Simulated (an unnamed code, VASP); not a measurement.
## AlHg: VASP beside the unnamed code

File INCAR:

```
AGGAC = 1.0
AGGAX = 1.0
ALDAC = 0.0
ALDAX = 1.0
ALGO = Fast
EDIFF = 1E-7
EDIFFG = -0.01
ENCUT = 600
GGA = B5
IBRION = 2
ISIF = 3
ISMEAR = -1
IVDW = 12
LASPH = T
LCHARG = F
LREAL = F
LWAVE = F
NELM = 60
NSW = 60
PREC = Accurate
SIGMA = 0.05
VDW_A1 = 0.4298
VDW_A2 = 4.2359
VDW_S6 = 1.0
VDW_S8 = 2.6996
```

KPOINTS

```
k-points
0
Gamma
  8 8 8
```

Contents of POSCAR:

```
AlHg
1.0
    0.0000000000      3.0685300000      3.0685300000
    3.0685300000      0.0000000000      3.0685300000
    3.0685300000      3.0685300000      0.0000000000
Al Hg
1 1
Direct
    0.0000000000      0.0000000000      0.0000000000
    0.7500000000      0.7500000000      0.7500000000
```

The input input.yaml:

```yaml
crystal:
  lattice:
    - [0.0, 3.06853, 3.06853]
    - [3.06853, 0.0, 3.06853]
    - [3.06853, 3.06853, 0.0]
  atoms:
    - { symbol: Al, position: [0.0, 0.0, 0.0] }
    - { symbol: Hg, position: [0.75, 0.75, 0.75] }
hamiltonian:
  xc: blyp
  pseudopotentials: { kind: paw }
  dispersion: d3bj
kpoints:
  mp_grid: { grid: [8, 8, 8] }
scf:
  occupations: { method: fermi_dirac, width: 0.05 }
output:
  forces: true
  stress: true
  eigenvalues: true
  write_density: true
  write_potential: true
  elf: true
  volumetric_format: npy
relax:
  f_tol: 0.01
  max_steps: 40
  cell: { stress_tol: 0.05 }
```

The cell was built by a generator and needn't be a form met in nature.

Alike in both runs: task relaxation of cell and atoms; functional BLYP; dispersion D3(BJ); k mesh 8 × 8 × 8; occupations fermi-dirac, width 0.05 eV; no spin polarisation.

|  | VASP | unnamed code |
| --- | --- | --- |
| version | VASP 6.6.1 | unnamed code |
| potentials or method | VASP PAW PBE potentials, release 64 (Al, Hg) | unnamed-code PAW |
| plane-wave cutoff (eV) | 600 | 420 |
| valence electrons in the cell | 15 | 23 |

```csv
,VASP,unnamed code,unnamed code less VASP
"gap on the k mesh at the Fermi level, each at its own relaxed structure (eV)",none,none,-
relaxed volume (Å³/atom),27.75,27.53,-0.224
relaxed cell length with the largest relative difference (Å),4.282,4.270,-0.0116
energy change over the relaxation (meV/atom),-5,-7,-2.0
```

A gap of «none» marks a metal or a gap that the smearing closes. The two sets of potentials don't hold the same shells in valence.

Caveats: pairwise dispersion overbinds metals, which lowers pressure and volume; the PAW data sets were made with another functional, which shifts forces and pressure a little (VASP); the plane-wave basis is chosen anew once the cell has moved, so the energies of steps on either side of that aren't comparable (unnamed code); the PAW data sets come from PBE, with cores solved anew for the run's functional, which leaves a small shift of forces and pressure (unnamed code). The runs have no spin-orbit coupling, so splittings on Hg are missing.

How long it took:

|  | VASP | unnamed code |
| --- | --- | --- |
| wall time | not given | 6.2 s |
| run on | 1 core | 2 threads |
| processor | Intel Xeon 6975P-C (Granite Rapids) | Intel Xeon Platinum 8488C (Sapphire Rapids) |
| launch command | `mpirun -np 1 vasp_std > vasp.out` | `dft run input.yaml --threads 2 --pin off --max-ram 5632MiB --backend cpu --events-out ev --progress --plain --runs-dir out` |

Each time is that of a single run on a host shared with other jobs, which can slow it. The unnamed code's time covers its whole relaxation, of 4 steps. The unnamed code was a development build.
